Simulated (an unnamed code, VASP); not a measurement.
# C (V_C): VASP beside the unnamed code, part 2 of 2

One calculation is typed for both programs; each brings its own data sets. How far apart do they land? The cell is taken from a series of runs on this material, whose earlier steps may have relaxed, scaled, displaced or heated it; both programs get it as it stands.

VASP 6.6.1 and the unnamed code.

So far: The structure; the unnamed code: single point, PBE0 form with 17 % exact exchange.

In doubt: a hybrid run on one k-point (step 2), which bears on gaps, levels and energies.

### 3. VASP: single point, PBE0 form with 17 % exact exchange

Level of this step: PBE0 form with an exact-exchange share of 0.17; plane waves and PAW (C) (VASP).

The same cell, functional, mesh and smearing now go to VASP, with its own data sets.

Lines of VASP's logs that name or quote its potential files are left out.

The run reads the wave functions of an earlier VASP run, which isn't shown here.

The input, INCAR:

```
SYSTEM = C
PREC = Accurate
ENCUT = 520
EDIFF = 1E-06
NELM = 100
ISMEAR = -1
SIGMA = 0.01
LREAL = Auto
ALGO = Normal
LHFCALC = .TRUE.
AEXX = 0.17
GGA = PE
LASPH = .TRUE.
NELECT = 126
NBANDS = 84
PRECFOCK = Fast
LORBIT = 11
LWAVE = .FALSE.
LCHARG = .FALSE.
ISIF = 2
```

The input, POSCAR:

```
C
1.0
   -3.5715623594      3.5715623594      3.5715623594
    3.5715623594     -3.5715623594      3.5715623594
    3.5715623594      3.5715623594     -3.5715623594
C
31
Direct
    0.9765256848      0.9850928358      0.9862052374
    0.0012362445      0.2520733227      0.7544001900
    0.0090367100      0.5016660481      0.5027967330
    0.0012324827      0.7532850022      0.2531983347
    0.2512253342      0.9997536887      0.7586732427
    0.2512337680      0.2416100410      0.5175459107
    0.2512100062      0.5163949931      0.2427354545
    0.2512424028      0.7575448475      0.0008993932
    0.5012551256      0.0033002251      0.5032197395
    0.5260932042      0.2597870552      0.2609195639
    0.5012675682      0.5020852557      0.0044334483
    0.4934778118      0.7438556091      0.7449937193
    0.7524461383      0.9993164203      0.2504672633
    0.7524322075      0.2493389574      0.0004451128
    0.7500342339      0.4981414507      0.7492700251
    0.7500024070      0.7481225597      0.4992427072
    0.0014476262      0.0033462076      0.7600798335
    0.0068426268      0.2482872575      0.4992091480
    0.0068388249      0.4980776695      0.2494234368
    0.0014645199      0.7589588666      0.0044765915
    0.2512383780      0.0018174048      0.5096336832
    0.2512348477      0.5084935228      0.0029494461
    0.2512593121      0.7507159245      0.7518488528
    0.5010251409      0.0087294646      0.2542592826
    0.5010336287      0.2531270585      0.0098628013
    0.4956414632      0.4926777226      0.7435985408
    0.4956219016      0.7424488469      0.4938003638
    0.7445743223      0.9929164829      0.9940482958
    0.7512440767      0.2507146067      0.7518424551
    0.7579203514      0.4995998517      0.5007330202
    0.7512478727      0.7507040907      0.2518459764
```

The input, KPOINTS:

```
Automatic mesh
0
Gamma
1 1 1
0 0 0
```

The projector-augmented-wave data sets are C (PBE family, release 64).

On the command line:

```console
export OMP_NUM_THREADS=3
mpirun -np 1 vasp_gam
```

Numbers of over 12 decimals in the logs are rounded to 6 here.

Log:

```text
[banner, memory and clock lines left out]
running    1 mpi-ranks, on    1 nodes
[...]
Offloading initialized ...    1 GPUs detected
[...]
LDA part: xc-table for (Slater+PW92), standard interpolation
 found WAVECAR, reading the header
 POSCAR, INCAR and KPOINTS ok, starting setup
[...]
reading WAVECAR
 the WAVECAR file was read successfully
 initial charge from wavefunction
 entering main loop
       N       E                     dE             d eps       ncg     rms          rms(c)
DAV:   1    -0.292471746465E+03   -0.29247E+03   -0.18480E+00   184   0.523E+00    0.200E+00
DAV:   2    -0.292472528020E+03   -0.78156E-03   -0.30336E-02   200   0.643E-01    0.114E+00
DAV:   3    -0.292467619004E+03    0.49090E-02   -0.44419E-03   192   0.241E-01    0.618E-01
DAV:   4    -0.292466359623E+03    0.12594E-02   -0.13764E-03   192   0.130E-01    0.326E-01
DAV:   5    -0.292466035138E+03    0.32448E-03   -0.29647E-04   192   0.621E-02    0.175E-01
DAV:   6    -0.292465949814E+03    0.85324E-04   -0.75512E-05   196   0.321E-02    0.938E-02
DAV:   7    -0.292465928488E+03    0.21326E-04   -0.18136E-05   192   0.159E-02    0.506E-02
DAV:   8    -0.292465923471E+03    0.50168E-05   -0.39950E-06   172   0.789E-03    0.284E-02
DAV:   9    -0.292465922647E+03    0.82373E-06   -0.12455E-06   120   0.482E-03
   1 F= -.29246592E+03 E0= -.29246592E+03  d E =-.431778E-11
```

From OUTCAR (step 3):

```text
  Total       14.3154947     31.7541526     31.7024781      0.0138112      0.0064473      0.0120844
  in kB      125.8584101    279.1749243    278.7206143      0.1214250      0.0566830      0.1062434
  external PRESSURE =     227.9179829 kB  Pullay stress =       0.0000000 kB

 POSITION                                       TOTAL-FORCE (eV/Angst)
 -----------------------------------------------------------------------------------
      3.55289      3.49170      3.48375         0.029247     -0.015394     -0.019705
      3.59027      1.79851     -1.78968        -0.001958      0.000798      0.012290
      3.55523      0.03631      0.02824         0.010062     -0.003607     -0.005568
      3.59032     -1.78169      1.79049        -0.000544      0.017441     -0.003833
      5.38306      0.03623      1.75830        -0.009379     -0.003879      0.007195
      1.81408      1.88282     -0.08823        -0.032943      0.010814     -0.008043
      1.81407     -0.08018      1.87460        -0.036809     -0.012173      0.013966
      1.81150     -1.80508      3.59973        -0.009903      0.004982     -0.002760
      0.01880      3.57576      0.00477        -0.001566      0.003893     -0.015888
     -0.01924      1.88302      1.87493         0.035327      0.010295      0.006441
      0.01875      0.01291      3.56770        -0.002798     -0.012605      0.001679
      3.55503      1.76655      1.75842         0.008766     -0.001256     -0.001113
      1.77627      0.01285      5.36197         0.005865     -0.011546     -0.000164
     -1.79524      1.79842      3.57630         0.004400      0.003070     -0.011528
[...]
-----------------------------------------------------------------------------------
    total drift:                                0.014970      0.017414      0.004846

  FREE ENERGIE OF THE ION-ELECTRON SYSTEM (eV)
  ---------------------------------------------------
  free  energy   TOTEN  =      -292.4659226474 eV

  energy  without entropy=     -292.4659226474  energy(sigma->0) =     -292.46592265

[... 3 further parts left out ...]
[key lines of the parts left out:]
E-fermi :  11.2176
```

The run ends at a pressure of 22.79 GPa, with forces up to 0.064 eV/Å.

### 4. Side by side

Known differences besides the potentials themselves: exact exchange at q = 0 is treated differently, which shows on coarse meshes; VASP keeps PBE cores, the unnamed code makes them for the functional; the cutoff is 420 eV in the unnamed code and 520 eV in VASP (PREC = Accurate, projectors in real space); VASP takes a coarser grid for exact exchange (PRECFOCK = Fast). Total energies have different zeros and are not compared.

Both answers:

| quantity | unnamed code | VASP | difference |
| --- | --- | --- | --- |
| gap on the k mesh (eV) | 1.382 | 1.584 | -0.202 |

Forces on 10 of the 31 atoms, those with the largest forces and the largest differences (eV/Å; atoms numbered as in POSCAR):

| atom | unnamed code x, y, z | VASP x, y, z |
| --- | --- | --- |
| C6 | -0.025, 0.027, -0.026 | -0.033, 0.011, -0.008 |
| C7 | -0.026, -0.026, 0.028 | -0.037, -0.012, 0.014 |
| C10 | 0.030, 0.026, 0.026 | 0.035, 0.010, 0.006 |
| C17 | -0.047, -0.035, 0.013 | -0.042, -0.035, 0.021 |
| C18 | 0.046, -0.013, -0.035 | 0.042, -0.019, -0.035 |
| C19 | 0.045, -0.037, -0.012 | 0.043, -0.036, -0.022 |
| C24 | -0.048, 0.037, -0.011 | -0.043, 0.036, -0.019 |
| C25 | -0.048, -0.013, 0.035 | -0.045, -0.022, 0.039 |
| C26 | 0.047, 0.035, 0.011 | 0.040, 0.033, 0.016 |
| C27 | 0.047, 0.011, 0.036 | 0.039, 0.016, 0.032 |

The forces differ by 7.0 meV/Å r.m.s., which is 31.4 % of the r.m.s. force of 0.022 eV/Å (both taken over all components). A gap on the mesh is an upper bound, since the band edges may lie between its points. The cell carries a charge of -2 e against a uniform background, so its pressure also hangs on how the neutralising background is counted, and in a defect's cell a gap may be the spacing between its levels.

### 5. Summary of results

```json
{
 "difference in gap on the k mesh (single point, PBE0 form with 17 % exact exchange)": "-0.20 eV",
 "r.m.s. force difference (single point, PBE0 form with 17 % exact exchange)": "7.0 meV/Å"
}
```

What this shows: The difference in gap on the k mesh is -0.20 eV (single point, PBE0 form with 17 % exact exchange), beyond the 0.08 eV picked in this series as the mark of a large difference. What causes the difference of the single point, PBE0 form with 17 % exact exchange pair stays open here. Such differences can come from data sets, numerical settings and the points named under the comparisons, not from the functional's error against experiment.

[Lines on the potential files, build, host, timing and source positions are cut from VASP's logs without a mark.]

[Logs are printed without paths, hosts, clocks, repeated set-up lines and the standing remarks that a program may print on its own settings, such as how far it seeks lower states.]

[Hosts, paths, dates, database ids (printed as entryN), source tags and the programs' standing remarks are cut or masked in the printed files.]

[VASP runs that did not converge can be left out without a line of their own.]
